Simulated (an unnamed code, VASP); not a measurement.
# Cross-check of HfN between VASP and the unnamed code

One calculation is typed for both programs; each brings its own data sets. How far apart do they land? The cell is generated by rule, not measured, and may not be a known phase. The cell is taken from a series of runs on this material, whose earlier steps may have relaxed, scaled, displaced or heated it; both programs get it as it stands.

Main program and level: unnamed code; plane waves, with VASP 6.6.1 beside it; PBEsol.

### Step 1. The structure

Symmetry: Fm-3m, No. 225, cubic system. The conventional cell has a = 4.502 Å, b = 4.502 Å, c = 4.502 Å, α = 90.00°, β = 90.00°, γ = 90.00°. Nearest to N lie 6 Hf at 2.25 Å. Hf has 6 N at 2.25 Å nearest. Farther neighbours and most contacts between anions are not listed.

As a file:

```xyz
8
Lattice="4.5017 0.0000 0.0000 0.0000 4.5017 0.0000 0.0000 0.0000 4.5017" Properties=species:S:1:pos:R:3 pbc="T T T"
N     2.2509    2.2509    2.2509
N     0.0000    0.0000    2.2509
N     0.0000    2.2509    0.0000
N     2.2509    0.0000    0.0000
Hf    0.0000    0.0000    0.0000
Hf    2.2509    2.2509    0.0000
Hf    2.2509    0.0000    2.2509
Hf    0.0000    2.2509    2.2509
```

### Step 2. VASP: zone-centre phonons, PBEsol

Second derivatives magnify differences that forces hide, and they need a tight electronic threshold.

Lines of VASP's logs that name or quote its potential files are left out.

INCAR reads:

```
SYSTEM = HfN
PREC = Accurate
ENCUT = 600
EDIFF = 1E-08
NELM = 120
ISMEAR = 1
SIGMA = 0.2
LREAL = .FALSE.
ALGO = Normal
GGA = PS
NBANDS = 38
LASPH = .TRUE.
LORBIT = 11
LWAVE = .FALSE.
LCHARG = .FALSE.
ISIF = 2
IBRION = 8
GGA_COMPAT = .FALSE.
KPAR = 2
```

POSCAR reads:

```
HfN
1.0
    4.5017475490      0.0000000000      0.0000000000
    0.0000000000      4.5017475490      0.0000000000
    0.0000000000      0.0000000000      4.5017475490
N Hf
4 4
Direct
    0.5000000000      0.5000000000      0.5000000000
    0.0000000000      0.0000000000      0.5000000000
    0.0000000000      0.5000000000      0.0000000000
    0.5000000000      0.0000000000      0.0000000000
    0.0000000000      0.0000000000      0.0000000000
    0.5000000000      0.5000000000      0.0000000000
    0.5000000000      0.0000000000      0.5000000000
    0.0000000000      0.5000000000      0.5000000000
```

KPOINTS reads:

```
Automatic mesh
0
Gamma
10 10 10
0 0 0
```

PAW data sets: N and Hf_pv (PBE family, release 64).

Command:

```bash
$ mpirun -np 2 vasp_std
```

Numbers of over 12 decimals in the logs are rounded to 6 here.

Output:

```text
[banner, memory and clock lines left out]
running    2 mpi-ranks, on    1 nodes
 distrk:  each k-point on    1 cores,    2 groups
 distr:  one band on    1 cores,    1 groups

 POSCAR found type information on POSCAR N Hf
 POSCAR found :  2 types and       8 ions
|                                                                             |
|               ----> ADVICE to this user running VASP <----                  |
|                                                                             |
|     You enforced a specific xc type in the INCAR file but a different       |
|     [... a line on the potential file left out ...]
|     I HOPE YOU KNOW WHAT YOU ARE DOING!                                     |
|                                                                             |

 LDA part: xc-table for (Slater+PW92), standard interpolation
 POSCAR, INCAR and KPOINTS ok, starting setup
 FFT: planning ... GRIDC
 FFT: planning ... GRID_SOFT
 FFT: planning ... GRID
 WAVECAR not read
 entering main loop
       N       E                     dE             d eps       ncg     rms          rms(c)
DAV:   1     0.334179969495E+03    0.33418E+03   -0.36227E+04  4256   0.177E+03
DAV:   2    -0.785627977793E+02   -0.41274E+03   -0.39793E+03  5126   0.429E+02
DAV:   3    -0.102430677592E+03   -0.23868E+02   -0.23372E+02  5242   0.873E+01
DAV:   4    -0.102868394394E+03   -0.43772E+00   -0.43447E+00  5286   0.119E+01
DAV:   5    -0.102877737225E+03   -0.93428E-02   -0.93228E-02  5290   0.138E+00    0.103E+02
DAV:   6    -0.922653742293E+02    0.10612E+02   -0.60036E+01  4984   0.319E+01    0.815E+01
DAV:   7    -0.920311910569E+02    0.23418E+00   -0.41517E+00  5090   0.100E+01    0.405E+01
DAV:   8    -0.919876146159E+02    0.43576E-01   -0.20402E-01  5088   0.279E+00    0.805E+00
DAV:   9    -0.919676168708E+02    0.19998E-01   -0.14745E-01  5158   0.165E+00    0.458E+00
DAV:  10    -0.919643994212E+02    0.32174E-02   -0.18182E-02  5074   0.652E-01    0.300E-01
DAV:  11    -0.919644417014E+02   -0.42280E-04   -0.85496E-04  5146   0.171E-01    0.304E-02
DAV:  12    -0.919644362945E+02    0.54069E-05   -0.15937E-05  5422   0.232E-02    0.699E-02
DAV:  13    -0.919644363502E+02   -0.55709E-07   -0.97611E-07  5250   0.528E-03    0.827E-03
DAV:  14    -0.919644364297E+02   -0.79451E-07   -0.23396E-08  4582   0.856E-04    0.606E-04
DAV:  15    -0.919644364492E+02   -0.19497E-07   -0.11638E-08  3376   0.561E-04    0.672E-04
DAV:  16    -0.919644364365E+02    0.12713E-07   -0.20311E-09  3202   0.397E-04    0.455E-04
DAV:  17    -0.919644364365E+02   -0.63665E-10   -0.19833E-10  3206   0.723E-05
   1 F= -.91964436E+02 E0= -.91962204E+02  d E =-.669835E-02
 Linear response reoptimize wavefunctions to high precision
DAV:   1    -0.919644364351E+02    0.14288E-08   -0.60097E-11  3166   0.447E-05
DAV:   2    -0.919644364350E+02    0.94587E-10   -0.18062E-11  3120   0.245E-05
 Linear response DOF=           2
 Linear response progress:
  Degree of freedom:   1/  2
       N       E                     dE             d eps       ncg     rms          rms(c)
RMM:   1    -0.243806464854E+00   -0.24381E+00    0.14400E-01 19011   0.201E+00
RMM:   2    -0.238050490090E+00    0.57560E-02   -0.13147E-02 15552   0.368E-01    0.717E-01
RMM:   3    -0.239058178692E+00   -0.10077E-02   -0.23783E-03 15840   0.155E-01    0.370E-01
RMM:   4    -0.240274981732E+00   -0.12168E-02   -0.63221E-04 14830   0.949E-02    0.589E-02
RMM:   5    -0.240357738249E+00   -0.82757E-04   -0.43683E-05 16998   0.249E-02    0.122E-02
RMM:   6    -0.240292076211E+00    0.65662E-04   -0.47127E-06 16420   0.862E-03    0.273E-03
RMM:   7    -0.240283250275E+00    0.88259E-05   -0.76075E-07 17020   0.284E-03    0.142E-03
RMM:   8    -0.240278267310E+00    0.49830E-05   -0.56009E-07 17409   0.875E-04    0.632E-04
RMM:   9    -0.240281086306E+00   -0.28190E-05   -0.11602E-06 17699   0.559E-04    0.397E-04
RMM:  10    -0.240280086249E+00    0.10001E-05   -0.31938E-07 17737   0.466E-04    0.294E-05
RMM:  11    -0.240280030613E+00    0.55636E-07   -0.67174E-07 19041   0.372E-04    0.132E-05
RMM:  12    -0.240280037726E+00   -0.71128E-08   -0.54149E-07 19094   0.360E-04    0.233E-06
RMM:  13    -0.240280027739E+00    0.99875E-08   -0.44666E-07 19172   0.359E-04    0.214E-06
RMM:  14    -0.240280028952E+00   -0.12132E-08   -0.27400E-07 19196   0.359E-04    0.379E-07
RMM:  15    -0.240280028705E+00    0.24696E-09   -0.28652E-07 18766   0.359E-04    0.140E-07
RMM:  16    -0.240280028728E+00   -0.23210E-10   -0.26235E-07 18929   0.359E-04    0.121E-07
RMM:  17    -0.240280028699E+00    0.29382E-10   -0.27684E-07 19143   0.359E-04    0.362E-08
 first order change of Fermi-energy   0.13032E-04
 force on displaced ion       1 direction 1 : -12.566   0.000  -0.000
 Linear response progress:
  Degree of freedom:   2/  2
       N       E                     dE             d eps       ncg     rms          rms(c)
RMM:   1    -0.232760026509E+00   -0.23276E+00    0.36433E+00 11261   0.796E+00
RMM:   2    -0.230503079334E+00    0.22569E-02   -0.46351E-02 14514   0.937E-01    0.767E-01
RMM:   3    -0.230707524340E+00   -0.20445E-03   -0.29728E-03 17450   0.147E-01    0.440E-01
RMM:   4    -0.230290368367E+00    0.41716E-03   -0.36435E-04 17829   0.638E-02    0.117E-01
RMM:   5    -0.230139818056E+00    0.15055E-03   -0.32800E-05 19732   0.206E-02    0.186E-02
RMM:   6    -0.230116664622E+00    0.23153E-04   -0.10909E-05 18287   0.765E-03    0.840E-03
RMM:   7    -0.230106733983E+00    0.99306E-05    0.83092E-06 19911   0.341E-03    0.350E-03
RMM:   8    -0.230102196760E+00    0.45372E-05    0.25409E-06 20504   0.177E-03    0.772E-04
RMM:   9    -0.230100775500E+00    0.14213E-05    0.53122E-07 20276   0.131E-03    0.931E-05
RMM:  10    -0.230100693976E+00    0.81525E-07    0.28684E-07 20753   0.112E-03    0.438E-05
RMM:  11    -0.230100656921E+00    0.37054E-07    0.13062E-07 21227   0.102E-03    0.130E-05
RMM:  12    -0.230100734014E+00   -0.77092E-07   -0.24970E-07 21646   0.976E-04    0.121E-05
RMM:  13    -0.230100754952E+00   -0.20938E-07   -0.52219E-07 21916   0.947E-04    0.941E-06
RMM:  14    -0.230100789494E+00   -0.34542E-07   -0.22203E-07 22121   0.930E-04    0.372E-06
RMM:  15    -0.230100804047E+00   -0.14553E-07   -0.43727E-07 22140   0.919E-04    0.314E-06
RMM:  16    -0.230100820126E+00   -0.16079E-07   -0.10868E-07 21960   0.913E-04    0.418E-06
RMM:  17    -0.230100802398E+00    0.17727E-07   -0.34621E-07 22281   0.909E-04    0.563E-06
RMM:  18    -0.230100825537E+00   -0.23139E-07   -0.34016E-07 22454   0.906E-04    0.484E-06
RMM:  19    -0.230100820252E+00    0.52858E-08   -0.23843E-07 22400   0.904E-04    0.582E-06
RMM:  20    -0.230100829275E+00   -0.90232E-08   -0.33782E-07 22594   0.904E-04    0.592E-06
RMM:  21    -0.230100832120E+00   -0.28457E-08   -0.46174E-07 22706   0.903E-04    0.624E-06
RMM:  22    -0.230100848061E+00   -0.15941E-07   -0.30154E-07 23366   0.903E-04    0.557E-06
 first order change of Fermi-energy  -0.22060E-04
 force on displaced ion       5 direction 1 : -17.203   0.000  -0.000
 Linear response finished
```

OUTCAR, selected parts (step 2):

```text
ion  position               nearest neighbor table
   1  0.500  0.500  0.500-   6 2.25   7 2.25   8 2.25   6 2.25   7 2.25   8 2.25
   2  0.000  0.000  0.500-   5 2.25   7 2.25   8 2.25   5 2.25   8 2.25   7 2.25
   3  0.000  0.500  0.000-   5 2.25   6 2.25   8 2.25   8 2.25   5 2.25   6 2.25
   4  0.500  0.000  0.000-   5 2.25   6 2.25   7 2.25   7 2.25   6 2.25   5 2.25
   5  0.000  0.000  0.000-   2 2.25   3 2.25   4 2.25   2 2.25   3 2.25   4 2.25   6 3.18   7 3.18
                             8 3.18   7 3.18   6 3.18   8 3.18   8 3.18   8 3.18   6 3.18   7 3.18
   6  0.500  0.500  0.000-   1 2.25   3 2.25   4 2.25   1 2.25   4 2.25   3 2.25   5 3.18   7 3.18
                             8 3.18   7 3.18   5 3.18   7 3.18   7 3.18   8 3.18   5 3.18   8 3.18
   7  0.500  0.000  0.500-   1 2.25   2 2.25   4 2.25   4 2.25   1 2.25   2 2.25   5 3.18   5 3.18
                             6 3.18   6 3.18   6 3.18   8 3.18   6 3.18   8 3.18   5 3.18   8 3.18
   8  0.000  0.500  0.500-   1 2.25   2 2.25   3 2.25   3 2.25   2 2.25   1 2.25   5 3.18   5 3.18
                             6 3.18   6 3.18   5 3.18   7 3.18   5 3.18   7 3.18   6 3.18   7 3.18

  LATTYP: Found a simple cubic cell.
 ALAT       =     4.5017475490

 Subroutine GETGRP returns: Found 48 space group operations
 (whereof 48 operations were pure point group operations)

The static configuration has the point symmetry O_h .

 Found     56 irreducible k-points:

   k-points           NKPTS =     56   k-points in BZ     NKDIM =     56   number of bands    NBANDS=     38

   dimension x,y,z NGX =    36 NGY =   36 NGZ =   36
   dimension x,y,z NGXF=    72 NGYF=   72 NGZF=   72

   ENCUT  =  600.0 eV  44.10 Ry    6.64 a.u.   8.99  8.99  8.99*2*pi/ulx,y,z

   NELECT =      60.0000    total number of electrons

 k-points in reciprocal lattice and weights: Automatic mesh
   0.00000000  0.00000000  0.00000000       0.001
   0.10000000  0.00000000  0.00000000       0.006
   0.20000000  0.00000000  0.00000000       0.006
   0.30000000  0.00000000  0.00000000       0.006
   0.40000000  0.00000000  0.00000000       0.006
   0.50000000  0.00000000  0.00000000       0.003
   0.10000000  0.10000000  0.00000000       0.012
   0.20000000  0.10000000  0.00000000       0.024
   0.30000000  0.10000000  0.00000000       0.024
[...]
0.50000000  0.50000000  0.40000000       0.006
   0.50000000  0.50000000  0.50000000       0.001

 average (electrostatic) potential at core
       1 -61.5907       2 -61.5907       3 -61.5907       4 -61.5907       5 -34.3180
       6 -34.3180       7 -34.3180       8 -34.3180

 Eigenvectors and eigenvalues of the dynamical matrix
 ----------------------------------------------------

   1 f  =   15.258242 THz    95.870360 2PiTHz  508.960161 cm-1    63.102989 meV
             X         Y         Z           dx          dy          dz
      2.250874  2.250874  2.250874     0.021946   -0.005274    0.605821
      0.000000  0.000000  2.250874    -0.338956    0.080674   -0.605821
      0.000000  2.250874  0.000000     0.338956    0.005274   -0.000000
      2.250874  0.000000  0.000000    -0.021946   -0.080674    0.000000
      0.000000  0.000000  0.000000     0.003303   -0.000794    0.091167
      2.250874  2.250874  0.000000    -0.051008    0.012140   -0.091167
      2.250874  0.000000  2.250874     0.051008    0.000794   -0.000000
      0.000000  2.250874  2.250874    -0.003303   -0.012140    0.000000

   2 f  =   15.258242 THz    95.870360 2PiTHz  508.960161 cm-1    63.102989 meV
             X         Y         Z           dx          dy          dz
      2.250874  2.250874  2.250874    -0.088803    0.455468    0.184375
      0.000000  0.000000  2.250874     0.211654   -0.441361   -0.184375
      0.000000  2.250874  0.000000    -0.211654   -0.455468    0.000000
      2.250874  0.000000  0.000000     0.088803    0.441361   -0.000000
      0.000000  0.000000  0.000000    -0.013363    0.068541    0.027746
      2.250874  2.250874  0.000000     0.031851   -0.066418   -0.027746
      2.250874  0.000000  2.250874    -0.031851   -0.068541    0.000000
      0.000000  2.250874  2.250874     0.013363    0.066418    0.000000

   3 f  =   15.258242 THz    95.870360 2PiTHz  508.960161 cm-1    63.102989 meV
             X         Y         Z           dx          dy          dz
      2.250874  2.250874  2.250874    -0.000000   -0.000000    0.000000
      0.000000  0.000000  2.250874    -0.000000   -0.000000    0.000000
      0.000000  2.250874  0.000000    -0.000000   -0.000000   -0.699234
      2.250874  0.000000  0.000000    -0.000000    0.000000    0.699234
      0.000000  0.000000  0.000000     0.000000    0.000000   -0.000000
      2.250874  2.250874  0.000000    -0.000000   -0.000000   -0.000000
      2.250874  0.000000  2.250874    -0.000000   -0.000000   -0.105224
      0.000000  2.250874  2.250874     0.000000    0.000000    0.105224

   4 f  =   15.258242 THz    95.870360 2PiTHz  508.960161 cm-1    63.102989 meV
             X         Y         Z           dx          dy          dz
      2.250874  2.250874  2.250874    -0.477250    0.337951   -0.086152
      0.000000  0.000000  2.250874    -0.104807    0.358527    0.086152
      0.000000  2.250874  0.000000     0.104807   -0.337951   -0.000000
      2.250874  0.000000  0.000000     0.477250   -0.358527    0.000000
      0.000000  0.000000  0.000000    -0.071819    0.050856   -0.012965
      2.250874  2.250874  0.000000    -0.015772    0.053953    0.012965
      2.250874  0.000000  2.250874     0.015772   -0.050856   -0.000000
      0.000000  2.250874  2.250874     0.071819   -0.053953   -0.000000

   5 f  =   15.258242 THz    95.870360 2PiTHz  508.960161 cm-1    63.102989 meV
             X         Y         Z           dx          dy          dz
      2.250874  2.250874  2.250874     0.231359    0.253876   -0.277583
      0.000000  0.000000  2.250874    -0.520870   -0.150301    0.277583
      0.000000  2.250874  0.000000     0.520870   -0.253876    0.000000
      2.250874  0.000000  0.000000    -0.231359    0.150301   -0.000000
      0.000000  0.000000  0.000000     0.034816    0.038204   -0.041772
      2.250874  2.250874  0.000000    -0.078383   -0.022618    0.041772
      2.250874  0.000000  2.250874     0.078383   -0.038204    0.000000
      0.000000  2.250874  2.250874    -0.034816    0.022618    0.000000

   6 f  =   15.258242 THz    95.870360 2PiTHz  508.960161 cm-1    63.102989 meV
             X         Y         Z           dx          dy          dz
      2.250874  2.250874  2.250874    -0.446392   -0.320601   -0.058654
      0.000000  0.000000  2.250874    -0.216677   -0.369443    0.058654
      0.000000  2.250874  0.000000     0.216677    0.320601    0.000000
      2.250874  0.000000  0.000000     0.446392    0.369443   -0.000000
      0.000000  0.000000  0.000000    -0.067175   -0.048246   -0.008827
      2.250874  2.250874  0.000000    -0.032607   -0.055595    0.008827
      2.250874  0.000000  2.250874     0.032607    0.048246    0.000000
      0.000000  2.250874  2.250874     0.067175    0.055595    0.000000

   7 f  =   15.089826 THz    94.812171 2PiTHz  503.342406 cm-1    62.406477 meV
             X         Y         Z           dx          dy          dz
      2.250874  2.250874  2.250874     0.465506   -0.123002    0.000000
      0.000000  0.000000  2.250874     0.465506   -0.123002   -0.000000
      0.000000  2.250874  0.000000     0.465506   -0.123002   -0.000000
      2.250874  0.000000  0.000000     0.465506   -0.123002   -0.000000
      0.000000  0.000000  0.000000    -0.130339    0.034440    0.000000
      2.250874  2.250874  0.000000    -0.130339    0.034440   -0.000000
      2.250874  0.000000  2.250874    -0.130339    0.034440    0.000000
      0.000000  2.250874  2.250874    -0.130339    0.034440    0.000000

   8 f  =   15.089826 THz    94.812171 2PiTHz  503.342406 cm-1    62.406477 meV
             X         Y         Z           dx          dy          dz
      2.250874  2.250874  2.250874    -0.123002   -0.465506   -0.000000
      0.000000  0.000000  2.250874    -0.123002   -0.465506    0.000000
      0.000000  2.250874  0.000000    -0.123002   -0.465506    0.000000
      2.250874  0.000000  0.000000    -0.123002   -0.465506   -0.000000
      0.000000  0.000000  0.000000     0.034440    0.130339    0.000000
      2.250874  2.250874  0.000000     0.034440    0.130339    0.000000
      2.250874  0.000000  2.250874     0.034440    0.130339    0.000000
      0.000000  2.250874  2.250874     0.034440    0.130339   -0.000000

   9 f  =   15.089826 THz    94.812171 2PiTHz  503.342406 cm-1    62.406477 meV
             X         Y         Z           dx          dy          dz
      2.250874  2.250874  2.250874    -0.000000   -0.000000    0.481483
      0.000000  0.000000  2.250874    -0.000000   -0.000000    0.481483
      0.000000  2.250874  0.000000    -0.000000   -0.000000    0.481483
      2.250874  0.000000  0.000000    -0.000000    0.000000    0.481483
      0.000000  0.000000  0.000000     0.000000    0.000000   -0.134812
      2.250874  2.250874  0.000000     0.000000    0.000000   -0.134812
      2.250874  0.000000  2.250874     0.000000   -0.000000   -0.134812
      0.000000  2.250874  2.250874     0.000000    0.000000   -0.134812

  10 f  =   14.604575 THz    91.763249 2PiTHz  487.156172 cm-1    60.399640 meV
             X         Y         Z           dx          dy          dz
      2.250874  2.250874  2.250874    -0.000000   -0.000000    0.495709
      0.000000  0.000000  2.250874    -0.000000    0.000000    0.495709
      0.000000  2.250874  0.000000    -0.000000   -0.000000   -0.495709
      2.250874  0.000000  0.000000    -0.000000    0.000000   -0.495709
      0.000000  0.000000  0.000000    -0.000000   -0.000000   -0.065363
      2.250874  2.250874  0.000000     0.000000   -0.000000   -0.065363
      2.250874  0.000000  2.250874     0.000000   -0.000000    0.065363
      0.000000  2.250874  2.250874    -0.000000   -0.000000    0.065363

  11 f  =   14.604575 THz    91.763249 2PiTHz  487.156172 cm-1    60.399640 meV
             X         Y         Z           dx          dy          dz
      2.250874  2.250874  2.250874    -0.495545    0.012750   -0.000000
      0.000000  0.000000  2.250874     0.495545   -0.012750    0.000000
      0.000000  2.250874  0.000000     0.495545    0.012750   -0.000000
      2.250874  0.000000  0.000000    -0.495545   -0.012750    0.000000
    [... 145 further lines ...]
      2.250874  0.000000  2.250874    -0.475789    0.072955   -0.011296
      0.000000  2.250874  2.250874    -0.475789    0.072955   -0.011296

 ELASTIC MODULI CONTR FROM IONIC RELAXATION (kBar)
 Direction    XX          YY          ZZ          XY          YZ          ZX
 --------------------------------------------------------------------------------
 XX          -0.0000      0.0000      0.0000      0.0000      0.0000      0.0000
 YY           0.0000     -0.0000      0.0000      0.0000      0.0000      0.0000
 ZZ           0.0000      0.0000     -0.0000      0.0000      0.0000      0.0000
 XY           0.0000      0.0000      0.0000     -0.0000     -0.0000     -0.0000
 YZ           0.0000      0.0000      0.0000     -0.0000     -0.0000     -0.0000
 ZX           0.0000      0.0000      0.0000     -0.0000     -0.0000     -0.0000
 --------------------------------------------------------------------------------
```

Harder data sets than Hf_pv exist (the GW ones), and pressures, volumes and forces can shift noticeably with them.

(Continued in part 2 of 2.)

[Lines on the potential files, build, host, timing and source positions are cut from VASP's logs without a mark.]

[Logs are printed without paths, hosts, clocks, repeated set-up lines and the standing remarks that a program may print on its own settings, such as how far it seeks lower states.]

[Hosts, paths, dates, database ids (printed as entryN), source tags and the programs' standing remarks are cut or masked in the printed files.]

[VASP runs that did not converge can be left out without a line of their own.]
